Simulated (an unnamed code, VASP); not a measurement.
## Cross-check of GeCl2 between VASP and the unnamed code

Aim: how closely do two programs agree when they are given the same cell, functional and k mesh? The cell is generated by rule, not measured, and may not be a known phase. The cell is taken from a series of runs on this material, whose earlier steps may have relaxed, scaled, displaced or heated it; both programs get it as it stands.

Program: the unnamed code. Level of theory: plane waves, with VASP 6.6.1 beside it; r2SCAN. Results are calculated unless marked as measured.

The structure was built from a prototype and need not be the compound's stable phase.

## 1. The structure

The structure is orthorhombic, space group Cmcm (No. 63). Conventional cell: a = 8.939 Å, b = 8.939 Å, c = 7.890 Å, α = 90.00°, β = 90.00°, γ = 90.00°. Ge has 4 Cl at 2.39 to 2.67 Å nearest. Nearest to Ge lie 6 Cl at 2.67 to 2.68 Å. Nearest to Cl lie 3 Ge at 2.67 Å. Nearest to Cl lie 2 Ge at 2.39 to 2.68 Å. Farther neighbours and most contacts between anions are not listed.

Structure file:

```cif
data_structure
_symmetry_space_group_name_H-M 'Cmcm'
_symmetry_Int_Tables_number 63
_cell_length_a 8.9389
_cell_length_b 8.9389
_cell_length_c 7.8905
_cell_angle_alpha 90.000
_cell_angle_beta 90.000
_cell_angle_gamma 90.000
_cell_volume 630.49
loop_
_atom_site_label
_atom_site_type_symbol
_atom_site_symmetry_multiplicity
_atom_site_Wyckoff_symbol
_atom_site_fract_x
_atom_site_fract_y
_atom_site_fract_z
_atom_site_occupancy
Ge1 Ge 4 c 0.50000 0.51996 0.25000 1
Ge2 Ge 4 b 0.50000 0.00000 0.50000 1
Cl1 Cl 8 g 0.29864 0.00735 0.25000 1
Cl2 Cl 8 f 0.50000 0.70136 0.47212 1
```

## 2. VASP: single point, r2SCAN, pair 1

A single point takes one fixed geometry, so differences don't come from the geometry; what else differs is listed under the comparison.

Lines of VASP's logs that name or quote its potential files are left out.

INCAR reads:

```
SYSTEM = GeCl2
PREC = Accurate
ENCUT = 550
EDIFF = 1E-06
NELM = 120
ISMEAR = 0
SIGMA = 0.02
LREAL = .FALSE.
ALGO = Normal
METAGGA = R2SCAN
LASPH = .TRUE.
NBANDS = 69
LORBIT = 11
LWAVE = .FALSE.
LCHARG = .FALSE.
ISIF = 2
GGA_COMPAT = .FALSE.
EFERMI = MIDGAP
LMIXTAU = .TRUE.
KPAR = 2
```

POSCAR reads:

```
GeCl2
1.0
    6.3207850091      0.0000000000      0.0000000000
    0.0000000000      6.3207850091      0.0000000000
    0.0000000000      0.0000000000      7.8904741693
Ge Cl
4 8
Direct
    0.9800356832      0.0199643168      0.0000000000
    0.0199643168      0.9800356832      0.5000000000
    0.5000000000      0.5000000000      0.2500000000
    0.5000000000      0.5000000000      0.7500000000
    0.2912939016      0.3059939186      0.0000000000
    0.3059939186      0.2912939016      0.5000000000
    0.6940060814      0.7087060984      0.0000000000
    0.7087060984      0.6940060814      0.5000000000
    0.7986439101      0.2013560899      0.2221182789
    0.7986439101      0.2013560899      0.7778817211
    0.2013560899      0.7986439101      0.2778817211
    0.2013560899      0.7986439101      0.7221182789
```

KPOINTS reads:

```
Automatic mesh
0
Gamma
4 4 4
0 0 0
```

Potentials, in the order of the species: Ge_d and Cl (PBE family, release 64).

Run with:

```bash
mpirun -np 2 vasp_std
```

Numbers of over 12 decimals in the logs are rounded to 6 here.

The log of the run:

```text
[banner, memory and clock lines left out]
running    2 mpi-ranks, on    1 nodes
 distrk:  each k-point on    1 cores,    2 groups
 distr:  one band on    1 cores,    1 groups

 POSCAR found type information on POSCAR GeCl
 POSCAR found :  2 types and      12 ions
|                                                                             |
|               ----> ADVICE to this user running VASP <----                  |
|                                                                             |
|     You enforced a specific xc type in the INCAR file but a different       |
|     [... a line on the potential file left out ...]
|     I HOPE YOU KNOW WHAT YOU ARE DOING!                                     |
|                                                                             |

 LDA part: xc-table for (None), standard interpolation
 POSCAR, INCAR and KPOINTS ok, starting setup
 FFT: planning ... GRIDC
 FFT: planning ... GRID_SOFT
 FFT: planning ... GRID
 WAVECAR not read
 entering main loop
       N       E                     dE             d eps       ncg     rms          rms(c)
DAV:   1     0.151390597207E+04    0.15139E+04   -0.49411E+04  3968   0.306E+03
DAV:   2     0.238766214075E+03   -0.12751E+04   -0.12070E+04  2946   0.985E+02
DAV:   3    -0.100671452681E+03   -0.33944E+03   -0.32382E+03  3382   0.250E+02
DAV:   4    -0.134297519302E+03   -0.33626E+02   -0.32953E+02  3492   0.914E+01
DAV:   5    -0.135637262179E+03   -0.13397E+01   -0.13302E+01  3460   0.182E+01    0.130E+01
DAV:   6    -0.124965761913E+03    0.10672E+02   -0.52378E+00  3932   0.140E+01    0.959E+00
DAV:   7    -0.108855892806E+03    0.16110E+02   -0.49096E+00  3330   0.772E+00    0.219E+00
DAV:   8    -0.112928662365E+03   -0.40728E+01   -0.22570E+00  3188   0.614E+00    0.181E+00
DAV:   9    -0.113406897049E+03   -0.47823E+00   -0.35708E-01  3438   0.282E+00    0.145E+00
DAV:  10    -0.113079159560E+03    0.32774E+00   -0.51400E-01  3234   0.412E+00    0.973E-01
DAV:  11    -0.113447847018E+03   -0.36869E+00   -0.49129E-01  2898   0.410E+00    0.415E-01
DAV:  12    -0.113437733860E+03    0.10113E-01   -0.22359E-02  3590   0.745E-01    0.370E-01
DAV:  13    -0.113461369511E+03   -0.23636E-01   -0.70267E-03  2968   0.492E-01    0.208E-01
DAV:  14    -0.113463759526E+03   -0.23900E-02   -0.31201E-03  3124   0.389E-01    0.102E-01
DAV:  15    -0.113466044239E+03   -0.22847E-02   -0.14401E-03  3309   0.196E-01    0.109E-01
DAV:  16    -0.113466927986E+03   -0.88375E-03   -0.49608E-04  3028   0.126E-01    0.915E-02
DAV:  17    -0.113466886436E+03    0.41549E-04   -0.79215E-05  3113   0.538E-02    0.576E-02
DAV:  18    -0.113467193615E+03   -0.30718E-03   -0.12906E-04  2650   0.659E-02    0.270E-02
DAV:  19    -0.113467175747E+03    0.17868E-04   -0.63631E-06  2967   0.153E-02    0.189E-02
DAV:  20    -0.113467202915E+03   -0.27168E-04   -0.42735E-06  2504   0.171E-02    0.886E-03
DAV:  21    -0.113467213188E+03   -0.10273E-04   -0.62319E-06  2647   0.149E-02    0.262E-03
DAV:  22    -0.113467213421E+03   -0.23313E-06   -0.33840E-07  1740   0.380E-03
   1 F= -.11346721E+03 E0= -.11346721E+03  d E =0.000000E+00
```

Parts of OUTCAR (step 2):

```text
ion  position               nearest neighbor table
   1  0.980  0.020  0.000-   9 2.39  10 2.39   5 2.67   7 2.67
   2  0.020  0.980  0.500-  11 2.39  12 2.39   6 2.67   8 2.67
   3  0.500  0.500  0.250-   5 2.67   6 2.67   7 2.67   8 2.67   9 2.68  11 2.68
   4  0.500  0.500  0.750-   5 2.67   6 2.67   7 2.67   8 2.67  10 2.68  12 2.68
   5  0.291  0.306  0.000-   3 2.67   4 2.67   1 2.67
   6  0.306  0.291  0.500-   3 2.67   4 2.67   2 2.67
   7  0.694  0.709  0.000-   3 2.67   4 2.67   1 2.67
   8  0.709  0.694  0.500-   3 2.67   4 2.67   2 2.67
   9  0.799  0.201  0.222-   1 2.39   3 2.68
  10  0.799  0.201  0.778-   1 2.39   4 2.68
  11  0.201  0.799  0.278-   2 2.39   3 2.68
  12  0.201  0.799  0.722-   2 2.39   4 2.68

  LATTYP: Found a simple tetragonal cell.
 ALAT       =     6.3207850091
 C/A-ratio  =     1.2483376919

 Subroutine GETGRP returns: Found  8 space group operations
 (whereof  4 operations were pure point group operations)

The static configuration has the point symmetry C_2v.
 The point group associated with its full space group is D_2h.

 Found     21 irreducible k-points:

   k-points           NKPTS =     21   k-points in BZ     NKDIM =     21   number of bands    NBANDS=     69

   dimension x,y,z NGX =    48 NGY =   48 NGZ =   60
   dimension x,y,z NGXF=    96 NGYF=   96 NGZF=  120

   ENCUT  =  550.0 eV  40.42 Ry    6.36 a.u.  12.09 12.09 15.09*2*pi/ulx,y,z

   NELECT =     112.0000    total number of electrons

 k-points in reciprocal lattice and weights: Automatic mesh
   0.00000000  0.00000000  0.00000000       0.016
   0.25000000  0.00000000  0.00000000       0.062
   0.50000000  0.00000000  0.00000000       0.031
   0.25000000  0.25000000  0.00000000       0.031
  -0.25000000  0.25000000  0.00000000       0.031
   0.50000000  0.25000000  0.00000000       0.062
   0.50000000  0.50000000  0.00000000       0.016
   0.00000000  0.00000000  0.25000000       0.031
   0.25000000  0.00000000  0.25000000       0.125
[...]
0.50000000  0.25000000  0.50000000       0.062
   0.50000000  0.50000000  0.50000000       0.016

 average (electrostatic) potential at core
       1 -82.5873       2 -82.5873       3 -82.8912       4 -82.8912       5 -96.8135
       6 -96.8135       7 -96.8135       8 -96.8135       9 -96.9639      10 -96.9639
      11 -96.9639      12 -96.9639

 E-fermi :   2.6621

 k-point     1 :       0.0000    0.0000    0.0000
  band No.  band energies     occupation
    ...
     52      -0.6241      2.00000
     53      -0.2468      2.00000
     54       0.4105      2.00000
     55       0.5189      2.00000
     56       1.4682      2.00000
     57       3.8690      0.00000
     58       4.2096      0.00000
     59       4.4459      0.00000
     60       5.7090      0.00000
     61       5.8376      0.00000
    ...

 k-point     2 :       0.2500    0.0000    0.0000
  band No.  band energies     occupation
    ...
     52      -0.6094      2.00000
     53      -0.3532      2.00000
     54       0.5346      2.00000
     55       0.5878      2.00000
     56       1.0921      2.00000
     57       4.1210      0.00000
     58       4.2480      0.00000
     59       4.4079      0.00000
     60       4.6579      0.00000
     61       5.1509      0.00000
    ...

 k-point     3 :       0.5000    0.0000    0.0000
  band No.  band energies     occupation
    ...
     52      -0.6017      2.00000
     53      -0.0529      2.00000
     54       0.2437      2.00000
     55       0.6489      2.00000
     56       0.7821      2.00000
     57       3.7585      0.00000
     58       3.7676      0.00000
     59       4.5663      0.00000
     60       5.1722      0.00000
     61       5.4279      0.00000
    ...

  Total        1.3968088      1.3968088      2.5475758     -0.5851416      0.0000000      0.0000000
  in kB        7.0990852      7.0990852     12.9476978     -2.9739006      0.0000000      0.0000000
  external PRESSURE =       9.0486227 kB  Pullay stress =       0.0000000 kB

  energy-cutoff  :      550.00
  volume of cell :      315.24
      direct lattice vectors                 reciprocal lattice vectors
     6.320785009  0.000000000  0.000000000     0.158208197  0.000000000  0.000000000
     0.000000000  6.320785009  0.000000000     0.000000000  0.158208197  0.000000000
     0.000000000  0.000000000  7.890474169     0.000000000  0.000000000  0.126735096

 POSITION                                       TOTAL-FORCE (eV/Angst)
 -----------------------------------------------------------------------------------
      6.19459      0.12619      0.00000         0.023305     -0.023305      0.000000
      0.12619      6.19459      3.94524        -0.023305      0.023305      0.000000
      3.16039      3.16039      1.97262        -0.000000     -0.000000      0.000000
      3.16039      3.16039      5.91786         0.000000     -0.000000      0.000000
      1.84121      1.93412      0.00000         0.032921      0.144207      0.000000
      1.93412      1.84121      3.94524         0.144207      0.032921      0.000000
      4.38666      4.47958      0.00000        -0.144207     -0.032921      0.000000
      4.47958      4.38666      3.94524        -0.032921     -0.144207      0.000000
      5.04806      1.27273      1.75262        -0.155517      0.155517      0.078585
      5.04806      1.27273      6.13786        -0.155517      0.155517     -0.078585
      1.27273      5.04806      2.19262         0.155517     -0.155517     -0.078585
      1.27273      5.04806      5.69786         0.155517     -0.155517      0.078585
 -----------------------------------------------------------------------------------
    total drift:                                0.000000      0.000000      0.000000

  FREE ENERGIE OF THE ION-ELECTRON SYSTEM (eV)
  ---------------------------------------------------
  free  energy   TOTEN  =      -113.4672134213 eV

  energy  without entropy=     -113.4672134213  energy(sigma->0) =     -113.46721342

 total charge
# of ion       s       p       d       tot
------------------------------------------
    1        1.393   0.592  10.041  12.027
    2        1.393   0.592  10.041  12.027
    3        1.422   0.501  10.023  11.946
    4        1.422   0.501  10.023  11.946
    5        1.614   3.521   0.000   5.135
    6        1.614   3.521   0.000   5.135
    7        1.614   3.521   0.000   5.135
    8        1.614   3.521   0.000   5.135
    9        1.614   3.534   0.000   5.149
   10        1.614   3.534   0.000   5.149
   11        1.614   3.534   0.000   5.149
   12        1.614   3.534   0.000   5.149
--------------------------------------------------
tot         18.543  30.406  40.129  89.078

[... 3 further parts left out ...]
```

The run ends at a pressure of 0.90 GPa, with forces up to 0.23 eV/Å.

## 3. The unnamed code: single point, r2SCAN, pair 1

The unnamed code runs on its default PAW (the set named soft_2) files.

The same cell, functional, mesh and smearing now go to the unnamed code, which takes its cutoff from its data sets.

input.yaml reads:

```yaml
crystal:
  lattice:
    - [6.3207850091, 0.0, 0.0]
    - [0.0, 6.3207850091, 0.0]
    - [0.0, 0.0, 7.8904741693]
  atoms:
    - { symbol: Ge, position: [-0.0199643168, 0.0199643168, 0.0] }
    - { symbol: Ge, position: [0.0199643168, -0.0199643168, 0.5] }
    - { symbol: Ge, position: [0.5, 0.5, 0.25] }
    - { symbol: Ge, position: [0.5, 0.5, 0.75] }
    - { symbol: Cl, position: [0.2912939016, 0.3059939186, 0.0] }
    - { symbol: Cl, position: [0.3059939186, 0.2912939016, 0.5] }
    - { symbol: Cl, position: [0.6940060814, 0.7087060984, 0.0] }
    - { symbol: Cl, position: [0.7087060984, 0.6940060814, 0.5] }
    - { symbol: Cl, position: [0.7986439101, 0.2013560899, 0.2221182789] }
    - { symbol: Cl, position: [0.7986439101, 0.2013560899, 0.7778817211] }
    - { symbol: Cl, position: [0.2013560899, 0.7986439101, 0.2778817211] }
    - { symbol: Cl, position: [0.2013560899, 0.7986439101, 0.7221182789] }
kpoints:
  mp_grid: { grid: [4, 4, 4] }
hamiltonian:
  xc: r2scan
scf:
  occupations: { method: gaussian, width: 0.02 }
output:
  forces: true
  stress: true
  eigenvalues: true
```

Run with:

```bash
dft run input.yaml --threads 8 --pin off --max-ram 14336MiB --backend cpu --events-out ev --progress --plain --runs-dir out
```

The log of the run:

```text
Engine: dft, aarch64-unknown-linux-gnu
Pseudopotentials: kind: paw
Pseudopotential: Ge, paw, valence charge 14, recommended cutoff 500 eV (meta_gga), Ge.paw
Pseudopotential: Cl, paw, valence charge 7, recommended cutoff 500 eV (meta_gga), Cl.paw
Functional definition: r2SCAN
  parameter k0 = 0.174
  parameter k1 = 0.065
  parameter a1 = 4.9479
  exchange = r2scan_x(k0 = k0, k1 = k1, a1 = a1)
  correlation = r2scan_c
Crystal: 12 atoms, lattice volume = 315.243 Å³
Basis set: ecut = 500 eV, 8073 PW (Γ), exchange–correlation on 192×192×240 points (64 copies of the dense FFT grid, shifted against one another)
Bands: 68, of which v1, the nominal top of the filled ones, is band 56 counted from 1 (55 counted from 0)
Symmetry: 8 space group operations
Space group: Cmcm (ITA 63), of the structure as read, at distance tolerance 6.8e-5 Å
k-points: 21 of 64
Non-local potential: Ge, projectors of the file, l = 0: 2, l = 1: 2, l = 2: 3, l = 3: 1
Non-local potential: Cl, projectors of the file, l = 0: 2, l = 1: 2, l = 2: 2
PAW form: soft (Blöchl's): semilocal exchange-correlation on the pseudo side does not see the compensation charge
PAW frozen core: Ge, regenerated for the run's functional (the file was generated under x = pbe(κ = 0.804, μ = 0.219515), c = pbe(β = 0.066725))
PAW frozen core: Cl, regenerated for the run's functional (the file was generated under x = pbe(κ = 0.804, μ = 0.219515), c = pbe(β = 0.066725))
PAW one-centre angular grid: Ge, 590 points (default); XC on 160 Gauss nodes
PAW one-centre angular grid: Cl, 302 points (default); XC on 160 Gauss nodes
Initial density: superposition of atomic densities (neutral atoms: chi_scale 0, normalization atom), corrected by the library's trained network
Initial wavefunctions: pseudopotential atomic-orbital guess
Functional: x = r2scan, c = r2scan; τ floored in thin density (d = 2e-4 eV/Å³)
SCF iter   1: F=—  HF=-25889.493571 eV  |F-HF|=—  |Δ(HF+E_count)|=         —  Δρ=4.92e-3  dr2=4.25e-2  dr2_τ=2.02e-2  ethr=1.77e-3  ⟨swp⟩=6.5  Hψ=5589  notcnv=0  defer=1
preconditioner: auto → Resta (q_TF=auto, 2.296 Å⁻¹)  ε∞=3.8  [insulator: Δε(μ)=2.152 eV  Ē_g=10.608 eV  σ=0.020 eV  W_gap=1.00  n_scr=64 (ndim 8)  ℏωp=17.7 eV  f_vac=0.116  D(μ)=0.00/eV (n_scr^D=0)  ε∞_Penn≈3.8]
SCF iter   2: F=—  HF=-25889.535959 eV  |F-HF|=—  |Δ(HF+E_count)|=   4.24e-2  Δρ=2.39e-3  dr2=1.41e-2  dr2_τ=2.84e-4  ethr=3.79e-5  ⟨swp⟩=2.1  Hψ=2957  notcnv=0  defer=133
SCF iter   3: F=—  HF=-25889.535464 eV  |F-HF|=—  |Δ(HF+E_count)|=   4.95e-4  Δρ=1.02e-3  dr2=2.57e-3  dr2_τ=5.80e-5  ethr=1.26e-5  ⟨swp⟩=2.0  Hψ=1980  notcnv=0  defer=70
automatic band count: iteration 3 solves 65 bands in place of 68: the levels show a gap, and the empty bands left out lie too high to hold charge; the band table lists the bands solved (type scf.n_extra_bands for more)
SCF iter   4: F=—  HF=-25889.535567 eV  |F-HF|=—  |Δ(HF+E_count)|=   1.03e-4  Δρ=1.32e-4  dr2=4.21e-5  dr2_τ=3.96e-6  ethr=2.29e-6  ⟨swp⟩=2.0  Hψ=2135  notcnv=0  defer=70
SCF iter   5: F=—  HF=-25889.535721 eV  |F-HF|=—  |Δ(HF+E_count)|=   1.54e-4  Δρ=3.87e-5  dr2=6.39e-6  dr2_τ=5.17e-7  ethr=3.76e-8  ⟨swp⟩=2.0  Hψ=1907  notcnv=0  defer=70
SCF iter   6: F=—  HF=-25889.535725 eV  |F-HF|=—  |Δ(HF+E_count)|=   3.92e-6  Δρ=9.44e-6  dr2=5.22e-7  dr2_τ=3.40e-8  ethr=5.71e-9  ⟨swp⟩=2.0  Hψ=1883  notcnv=0  defer=70
SCF iter   7: F=-25889.535725 eV  HF=-25889.535725 eV  |F-HF|=3.26e-8  |Δ(HF+E_count)|=   3.10e-7  Δρ=3.05e-6  dr2=4.23e-8  dr2_τ=1.84e-9  ethr=8.93e-11  ⟨swp⟩=9.0  Hψ=5606  notcnv=0
SCF 1 converged in 7 iterations: F = -25889.535725 eV  dr2 = 4.23e-8
  greatest PAW one-centre occupation: 0.998 electrons in one spin orbital (limit 2), on the Ge atom at site 3 (counted from 0), in its partial waves of l = 2
SCF converged after 7 iterations
Free energy (F): -25889.535725 eV
Harris-Foulkes:  -25889.535725 eV  (|F-HF|=3.26e-8)
Internal energy: -25889.535725 eV  (E = F + TS)
E sigma→0 (E₀):  -25889.535725 eV
Fermi energy:    4.465193 eV
--- Per-component energies (eV) ---
  E_band       = -1091.905302
  E_kinetic    = 1714.285403
  E_local      = -13395.829992  (includes V_loc(G=0)·N_el)
  E_nonlocal   = 1878.224185
  E_hartree    = 5591.604744
  E_xc         = -1103.430523
  E_vxc        = -1341.587646  (∫ρ·V_xc dr)
  E_paw        = -13435.041145  (= ΣΔE_a)
  E_vpaw       = -1202.532669  (= ΣTr[D̂ρ^β])
  E_aug_tail   = 0.000349  (compensation charges beyond the density's cutoff)
  E_vtau       = 72.321796  (kinetic-family band-sum trace: ∫τ·v_τ [+ j·A + Jᵃ·Aᵃ] dr)
  E_ewald      = -7133.914428
  E_core_change = -5.434317  (= ΣΔE_core)
  E_smearing   = -0.000000  (= −TS)
  E_closure    = 0.000000  (closes the sum)
  Σ components = -25889.535725   (vs F -25889.535725, Δ=0.00e0)
--- Forces (eV/Å), atoms counted from 1 ---
  atom   1  Ge     0.02461310    -0.02461310     0.00000000
  atom   2  Ge    -0.02461310     0.02461310     0.00000000
  atom   3  Ge     0.00000000     0.00000000     0.00000000
  atom   4  Ge     0.00000000     0.00000000    -0.00000000
  atom   5  Cl     0.03207812     0.14389048     0.00000000
  atom   6  Cl     0.14389048     0.03207812     0.00000000
  atom   7  Cl    -0.14389048    -0.03207812     0.00000000
  atom   8  Cl    -0.03207812    -0.14389048     0.00000000
  atom   9  Cl    -0.15685219     0.15685219     0.08237189
  atom  10  Cl    -0.15685219     0.15685219    -0.08237189
  atom  11  Cl     0.15685219    -0.15685219    -0.08237189
  atom  12  Cl     0.15685219    -0.15685219     0.08237189
  max |Σ_I F_I| component: 5.55e-17 eV/Å
--- Stress (GPa, compression-positive) ---
        0.817435      -0.292718       0.000000
       -0.292718       0.817435       0.000000
        0.000000       0.000000       1.418534
  P = ⅓ Tr σ = 1.0178 GPa (10.178 kbar)
--- Band table (eV; the first three rows and the last of 21) ---
  k-point 0: bands = [... 52 lower, 1.5672, 2.2158, 2.3285, 3.2737, 5.6723, 6.0137, 6.2399, 7.5072, ... 5 higher]
  k-point 1: bands = [... 52 lower, 1.5130, 1.8290, 2.8714, 3.3723, 6.0634, 6.2494, 6.2665, 7.3905, ... 5 higher]
  k-point 2: bands = [... 52 lower, 1.5448, 1.5448, 3.3188, 3.3188, 6.3975, 6.3975, 6.8225, 6.8225, ... 5 higher]
  k-point 20: bands = [... 52 lower, 2.1232, 2.1232, 2.2621, 2.2621, 7.0037, 7.0037, 7.1851, 7.1851, ... 5 higher]
```

It took 13 s on 8 threads of Arm Neoverse N1, shared host; peak memory 2.2 GiB.

Reading the cycles: dr2 is the Hartree energy of the density residual (eV), the measure of convergence; HF is the Harris–Foulkes estimate of the energy, which meets the free energy F at convergence.

The run ends at a pressure of 1.02 GPa, with forces up to 0.24 eV/Å.

## 4. Comparison

Known differences besides the potentials themselves: VASP keeps PBE cores, the unnamed code makes them for the functional; the cutoff is 500 eV in the unnamed code and 550 eV in VASP. Total energies have different zeros and are not compared.

Compared:

```tsv
quantity	unnamed code	VASP	difference
pressure (GPa)	1.02	0.90	+0.11
gap on the k mesh (eV)	2.186	2.193	-0.007
```

Forces on 7 of the 12 atoms, those with the largest forces and the largest differences (eV/Å; atoms numbered as in POSCAR):

```tsv
atom	unnamed code x, y, z	VASP x, y, z
Cl6	0.144, 0.032, 0.000	0.144, 0.033, 0.000
Cl7	-0.144, -0.032, 0.000	-0.144, -0.033, 0.000
Cl8	-0.032, -0.144, 0.000	-0.033, -0.144, 0.000
Cl9	-0.157, 0.157, 0.082	-0.156, 0.156, 0.079
Cl10	-0.157, 0.157, -0.082	-0.156, 0.156, -0.079
Cl11	0.157, -0.157, -0.082	0.156, -0.156, -0.079
Cl12	0.157, -0.157, 0.082	0.156, -0.156, 0.079
```

The forces differ by 1.5 meV/Å r.m.s., which is 1.6 % of the r.m.s. force of 0.092 eV/Å (both taken over all components). A gap on the mesh is an upper bound, since the band edges may lie between its points.

(Part 1 of 2 ends here.)

[Lines on the potential files, build, host, timing and source positions are cut from VASP's logs without a mark.]

[Logs are printed without paths, hosts, clocks, repeated set-up lines and the standing remarks that a program may print on its own settings, such as how far it seeks lower states.]

[Hosts, paths, dates, database ids (printed as entryN), source tags and the programs' standing remarks are cut or masked in the printed files.]

[VASP runs that did not converge can be left out without a line of their own.]
